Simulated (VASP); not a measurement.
# CoPd2SO6 (Fm-3m) in VASP: single point with PBE

Aim: the single point of CoPd2SO6 with PBE.

All numbers are computed with VASP 6.6.1; they aren't measurements. Logs are shortened: lines on timing, memory, paths and dates and some standing lists are left out, and cuts for length are marked.

## Step 1: The crystal as given

The structure is cubic, space group Fm-3m (No. 225). The conventional cell has a = 7.239 Å, b = 7.239 Å, c = 7.239 Å, α = 90.00°, β = 90.00°, γ = 90.00°. Pd (site symmetry -43m) is surrounded by 12 O at 2.56 Å. Co (site symmetry m-3m) is surrounded by 6 O at 1.90 Å. O (site symmetry 4mm) has 1 S at 1.72 Å and 1 Co at 1.90 Å as nearest neighbours. S (site symmetry m-3m) has 6 O at 1.72 Å as nearest neighbours.

The cell was built by a generator and needn't be a form met in nature.

## Step 2: Single point, PBE

Contents of INCAR:

```
PREC = Accurate ; ENCUT = 520
EDIFF = 1E-6 ; ISMEAR = -1
SIGMA = 0.1 ; LREAL = False
LASPH = True ; NELM = 60
ALGO = Fast ; ISIF = 2
LWAVE = False ; LCHARG = False
GGA = PE ; NBANDS = 46
```

Contents of KPOINTS:

```
regular mesh
0
Gamma
  8 8 8
```

Contents of POSCAR:

```
CoPd2SO6
1.0
    0.0000000000      3.6197450000      3.6197450000
    3.6197450000      0.0000000000      3.6197450000
    3.6197450000      3.6197450000      0.0000000000
Pd Co O S
2 1 6 1
Direct
    0.2500000000      0.2500000000      0.2500000000
    0.7500000000      0.7500000000      0.7500000000
    0.0000000000      0.0000000000      0.0000000000
    0.7375000000      0.2625000000      0.2625000000
    0.2625000000      0.7375000000      0.2625000000
    0.2625000000      0.7375000000      0.7375000000
    0.7375000000      0.2625000000      0.7375000000
    0.2625000000      0.2625000000      0.7375000000
    0.7375000000      0.7375000000      0.2625000000
    0.5000000000      0.5000000000      0.5000000000
```

Potentials or basis: VASP PAW PBE potentials, release 64 (Pd, Co, O, S).

Command:

```
$ cat potpaw_PBE.64/Pd/POTCAR potpaw_PBE.64/Co/POTCAR potpaw_PBE.64/O/POTCAR potpaw_PBE.64/S/POTCAR > POTCAR
$ mpirun -np 1 vasp_std > vasp.out
```

OUTCAR:

```text
PREC = Accurate
   ENCUT = 520
   EDIFF = 1E-6
   ISMEAR = -1
   LREAL = False
   LASPH = True
   NELM = 60
   ISIF = 2
   GGA = PE

 ion  position               nearest neighbor table
   1  0.250  0.250  0.250-   8 2.56   8 2.56   9 2.56   9 2.56   7 2.56   5 2.56   5 2.56   6 2.56
                             4 2.56   4 2.56   7 2.56   6 2.56   3 3.13   3 3.13   3 3.13   3 3.13
   2  0.750  0.750  0.750-   8 2.56   8 2.56   9 2.56   9 2.56   7 2.56   6 2.56   4 2.56   5 2.56
                             5 2.56   6 2.56   7 2.56   4 2.56   3 3.13   3 3.13   3 3.13   3 3.13
   3  0.000  0.000  0.000-   4 1.90   5 1.90   6 1.90   7 1.90   8 1.90   9 1.90   2 3.13   2 3.13
                             1 3.13   2 3.13   2 3.13   1 3.13   1 3.13   1 3.13
   4  0.737  0.263  0.263-  10 1.72   3 1.90   1 2.56   1 2.56   2 2.56   2 2.56
   5  0.263  0.737  0.263-  10 1.72   3 1.90   1 2.56   1 2.56   2 2.56   2 2.56
   6  0.263  0.737  0.737-  10 1.72   3 1.90   2 2.56   1 2.56   1 2.56   2 2.56
   7  0.737  0.263  0.737-  10 1.72   3 1.90   2 2.56   1 2.56   1 2.56   2 2.56
   8  0.263  0.263  0.737-  10 1.72   3 1.90   1 2.56   1 2.56   2 2.56   2 2.56
   9  0.737  0.737  0.263-  10 1.72   3 1.90   2 2.56   1 2.56   1 2.56   2 2.56
  10  0.500  0.500  0.500-   4 1.72   5 1.72   6 1.72   7 1.72   8 1.72   9 1.72

  LATTYP: Found a face centered cubic cell.
 ALAT       =     7.2394900000

  Lattice vectors:

 A1 = (   0.0000000000,   3.6197450000,   3.6197450000)
 A2 = (   3.6197450000,   0.0000000000,   3.6197450000)
 A3 = (   3.6197450000,   3.6197450000,   0.0000000000)

Analysis of symmetry for initial positions (statically):
=====================================================================
 Subroutine PRICEL returns:
 Original cell was already a primitive cell.

 Routine SETGRP: Setting up the symmetry group for a
 face centered cubic supercell.

 Subroutine GETGRP returns: Found 48 space group operations
 (whereof 48 operations were pure point group operations)
 out of a pool of 48 trial point group operations.

The static configuration has the point symmetry O_h .

Analysis of symmetry for dynamics (positions and initial velocities):
=====================================================================
 Subroutine PRICEL returns:
 Original cell was already a primitive cell.

 Routine SETGRP: Setting up the symmetry group for a
 face centered cubic supercell.

 Subroutine GETGRP returns: Found 48 space group operations
 (whereof 48 operations were pure point group operations)
 out of a pool of 48 trial point group operations.

The dynamic configuration has the point symmetry O_h .

 Subroutine INISYM returns: Found 48 space group operations
 (whereof 48 operations are pure point group operations),
 and found     1 'primitive' translations

----------------------------------------------------------------------------------------

                                     Primitive cell

  volume of cell :      94.8558

  direct lattice vectors                    reciprocal lattice vectors
     0.000000000  3.619745000  3.619745000    -0.138131277  0.138131277  0.138131277
     3.619745000  0.000000000  3.619745000     0.138131277 -0.138131277  0.138131277
     3.619745000  3.619745000  0.000000000     0.138131277  0.138131277 -0.138131277

  length of vectors
     5.119092471  5.119092471  5.119092471     0.239250390  0.239250390  0.239250390

  position of ions in fractional coordinates (direct lattice)
     0.250000000  0.250000000  0.250000000
     0.750000000  0.750000000  0.750000000
     0.000000000  0.000000000  0.000000000
     0.737500000  0.262500000  0.262500000
     0.262500000  0.737500000  0.262500000
     0.262500000  0.737500000  0.737500000
     0.737500000  0.262500000  0.737500000
     0.262500000  0.262500000  0.737500000
     0.737500000  0.737500000  0.262500000
     0.500000000  0.500000000  0.500000000

  ion indices of the primitive-cell ions
   primitive index   ion index
                 1           1
                 2           2
                 3           3
                 4           4
                 5           5
                 6           6
                 7           7
                 8           8
                 9           9
                10          10

----------------------------------------------------------------------------------------

 KPOINTS: regular mesh

Automatic generation of k-mesh.
 Grid dimensions read from file:
 generate k-points for:    8    8    8

 Generating k-lattice:

  Cartesian coordinates                     Fractional coordinates (reciprocal lattice)
    -0.017266410  0.017266410  0.017266410     0.125000000  0.000000000  0.000000000
     0.017266410 -0.017266410  0.017266410     0.000000000  0.125000000  0.000000000
     0.017266410  0.017266410 -0.017266410     0.000000000  0.000000000  0.125000000

  Length of vectors
     0.029906299  0.029906299  0.029906299

  Shift w.r.t. Gamma in fractional coordinates (k-lattice)
     0.000000000  0.000000000  0.000000000

 Subroutine IBZKPT returns following result:
 ===========================================

 Found     29 irreducible k-points:

 Following reciprocal coordinates:
            Coordinates               Weight
  0.000000  0.000000  0.000000      1.000000
  0.125000  0.000000  0.000000      8.000000
  0.250000  0.000000  0.000000      8.000000
  0.375000  0.000000  0.000000      8.000000
  0.500000  0.000000  0.000000      4.000000
  0.125000  0.125000  0.000000      6.000000
[... 16 lines left out ...]
  0.500000  0.250000  0.125000     48.000000
 -0.375000  0.250000  0.125000     24.000000
 [... further k-points ...]
   k-points           NKPTS =     29   k-points in BZ     NKDIM =     29   number of bands    NBANDS=     46
   number of dos      NEDOS =    301   number of ions     NIONS =     10
   total plane-waves  NPLWV =  64000
   dimension x,y,z NGX =    40 NGY =   40 NGZ =   40
   dimension x,y,z NGXF=    80 NGYF=   80 NGZF=   80
   ions per type =               2   1   6   1
   NGX,Y,Z   is equivalent  to a cutoff of  12.99, 12.99, 12.99 a.u.
   NGXF,Y,Z  is equivalent  to a cutoff of  25.98, 25.98, 25.98 a.u.
 SYSTEM =  unknown system
   PREC   = accura    normal or accurate (medium, high low for compatibility)
   ISTART =      0    job   : 0-new  1-cont  2-samecut
   ICHARG =      2    charge: 1-file 2-atom 10-const
   ISPIN  =      1    spin polarized calculation?
   LNONCOLLINEAR =      F non collinear calculations
   LSORBIT =      F    spin-orbit coupling
   LASPH  =      T    aspherical Exc in radial PAW
   ENCUT  =  520.0 eV  38.22 Ry    6.18 a.u.   9.52  9.52  9.52*2*pi/ulx,y,z
   NELM   =     60;   NELMIN=  2; NELMDL= -5     # of ELM steps
   EDIFF  = 0.1E-05   stopping-criterion for ELM
   LREAL  =      F    real-space projection
   EDIFFG = 0.1E-04   stopping-criterion for IOM
   NSW    =      0    number of steps for IOM
   IBRION =     -1    ionic relax: 0-MD 1-quasi-New 2-CG
   NFREE  =      0    steps in history (QN), initial steepest desc. (CG)
   ISIF   =      2    stress and relaxation
   ISYM   =      2    0-nonsym 1-usesym 2-fastsym
   POTIM  = 0.5000    time-step for ionic-motion
   TEBEG  =    0.0;   TEEND  =   0.0 temperature during run
   PSTRESS=    0.0 pullay stress
   NELECT =      71.0000    total number of electrons
   NUPDOWN=      -1.0000    fix difference up-down
   EMIN   =  10.00;   EMAX   =-10.00  energy-range for DOS
   EFERMI =   0.00;   METHOD = LEGACY
   ISMEAR =    -1;   SIGMA  =   0.10  broadening in eV -4-tet -1-fermi 0-gaus
   EFERMI_NEDOS =   21; number of points for ismear=-14 and -15
   IALGO  =     68    algorithm
   IMIX   =      4    mixing-type and parameters
     AMIX     =   0.40;   BMIX     =  1.00
     AMIX_MAG =   1.60;   BMIX_MAG =  1.00
  volume/ion in A,a.u.               =       9.49        64.01
  Fermi-wavevector in a.u.,A,eV,Ry     =   1.486413  2.808914 30.061053  2.209425
  Thomas-Fermi vector in A             =   2.599703
   LORBIT       =      0    0 simple, 1 ext, 2 COOP (PROOUT), +10 PAW based schemes
   GGA     = PE    functional components
   LHFCALC =     F    Hartree Fock is set to
   AEXX    =    0.0000 exact exchange contribution
   IVDW    =     0    specifies the selected vdW correction
   LEPSILON=     F    determine dielectric tensor
   LRPA    =     F    only Hartree local field effects (RPA)
 non-spin polarized calculation
 RMM-DIIS sequential band-by-band and
  energy-cutoff  :      520.00
  volume of cell :       94.86
 maximum number of plane-waves:      2637
 NGX is ok and might be reduce to    40
   NGX = 19   NGY = 19   NGZ = 19

 number of electron      70.9999976 magnetization

 Free energy of the ion-electron system (eV)
  ---------------------------------------------------
  ext. energy  EPLUGINS =         0.00000000
  ---------------------------------------------------
  free energy    TOTEN  =       -50.88505351 eV

  energy without entropy =      -50.45438303  energy(sigma->0) =      -50.66971827

 E-fermi :   7.6937     XC(G=0): -12.5499

 val. band max:        7.6886504045   @ k =   0.3750   0.3750   0.0000
 cond. band min:       7.6954750704   @ k =  -0.3750   0.1250   0.0000
 fundamental gap:      0.0068246659
 Fermi energy:         7.6936660281

 k-point     1 :       0.0000    0.0000    0.0000
  band No.  band energies     occupation
      1     -15.8509      2.00000
      2     -12.0324      2.00000
      3     -12.0324      2.00000
      4     -12.0324      2.00000
      5     -10.6759      2.00000
      6     -10.6759      2.00000
[... 38 lines left out ...]
     45      13.9646      0.00000
     46      19.2194      0.00000
[... 1086 lines left out ...]
      6     -10.7344      2.00000
[... 38 lines left out ...]
     45      15.6944      0.00000
     46      17.1039      0.00000

 [... further k-points ...]

------------------------ aborting loop because EDIFF is reached ----------------------------------------

  FORCE on cell =-STRESS in cart. coord.  units (eV):
  Direction    XX          YY          ZZ          XY          YZ          ZX
  --------------------------------------------------------------------------------------
  -------------------------------------------------------------------------------------
  Total        4.2089809      4.2089809      4.2089809      0.0000000     -0.0000000      0.0000000
  in kB       71.0924720     71.0924720     71.0924720      0.0000000     -0.0000000      0.0000000
  external PRESSURE =      71.0924720 kB  Pullay stress =       0.0000000 kB

 VOLUME and BASIS-vectors are now :
 -----------------------------------------------------------------------------
  energy-cutoff  :      520.00
  volume of cell :       94.86
      direct lattice vectors                 reciprocal lattice vectors
     0.000000000  3.619745000  3.619745000    -0.138131277  0.138131277  0.138131277
     3.619745000  0.000000000  3.619745000     0.138131277 -0.138131277  0.138131277
     3.619745000  3.619745000  0.000000000     0.138131277  0.138131277 -0.138131277

 POSITION                                       TOTAL-FORCE (eV/Angst)
 -----------------------------------------------------------------------------------
      1.80987      1.80987      1.80987        -0.000000     -0.000000     -0.000000
      5.42962      5.42962      5.42962         0.000000     -0.000000      0.000000
      0.00000      0.00000      0.00000         0.000000     -0.000000     -0.000000
      1.90037      3.61974      3.61974         0.812802     -0.000000     -0.000000
      3.61974      1.90037      3.61974         0.000000      0.812802     -0.000000
      5.33912      3.61974      3.61974        -0.812802     -0.000000     -0.000000
      3.61974      5.33912      3.61974         0.000000     -0.812802     -0.000000
      3.61974      3.61974      1.90037         0.000000     -0.000000      0.812802
      3.61974      3.61974      5.33912         0.000000     -0.000000     -0.812802
      3.61974      3.61974      3.61974         0.000000     -0.000000      0.000000
 -----------------------------------------------------------------------------------
    total drift:                                0.000000      0.000000      0.000000

  FREE ENERGIE OF THE ION-ELECTRON SYSTEM (eV)
  ---------------------------------------------------
  free  energy   TOTEN  =       -50.8850535088 eV

  energy  without entropy=      -50.4543830340  energy(sigma->0) =      -50.66971827
```

Wall time 4.3 min (1 thread of Intel Xeon Platinum 8488C (Sapphire Rapids), shared host); peak memory 0.32 GiB.

What came out:

```
Free energy            : -50.8851 eV
Pressure               : 7.1 GPa
Largest force          : 0.813 eV/Å
Band gap on the k mesh : none (metal or under the smearing width)
```

Forces on the atoms (eV/Å):
```
Pd   0.000  0.000  0.000
Pd   0.000  0.000  0.000
Co   0.000  0.000  0.000
O    0.813  0.000  0.000
O    0.000  0.813  0.000
O   -0.813  0.000  0.000
O    0.000 -0.813  0.000
O    0.000  0.000  0.813
O    0.000  0.000 -0.813
S    0.000  0.000  0.000
```

Caveat: an odd number of electrons without spin polarisation forces a metal; a magnetic or distorted state may lie lower; the run has no spin polarisation; semilocal functionals often make such compounds metallic where correlation or magnetic order opens a gap, which also shifts bond lengths. With open d or f shells a metallic result of PBE can be an artefact of self-interaction; +U or a hybrid may open a gap.
